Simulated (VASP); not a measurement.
```yaml
crystal:
  lattice:
    - [3.75413, 0.00000, 0.00000]
    - [-1.87707, 3.25118, 0.00000]
    - [0.00000, 0.00000, 4.35369]
  atoms:
    - { symbol: W, position: [0.33333, 0.66667, 0.93753] }
    - { symbol: W, position: [0.66667, 0.33333, 0.43753] }
    - { symbol: B, position: [0.33333, 0.66667, 0.43747] }
    - { symbol: B, position: [0.66667, 0.33333, 0.93747] }
```

Calculation: PBE GGA, VASP's PBE PAW potentials (set 64) (plane waves; VASP). Settings: 520 eV cut-off, 11×11×8 Γ-centred mesh, tetrahedra with Blöchl corrections, potentials W_sv B.

The cores are frozen, which limits the accuracy of field gradients.

Give the principal components of the electric field gradient (V/Å²) and the asymmetry η at each nucleus.

| atom | Vxx | Vyy | Vzz | η |
|---|---|---|---|---|
| W1 | 181.1 | 181.1 | -362.1 | 0.00 |
| W2 | 181.1 | 181.1 | -362.1 | 0.00 |
| B3 | 0.0 | 0.0 | 0.1 | - |
| B4 | 0.0 | 0.0 | 0.1 | - |

The structure was generated: WB was put into the wurtzite type (P6_3mc), which need not be its known phase. It was relaxed first, which changed the volume by -42 %. The relaxed cell has space group P6_3/mmc.
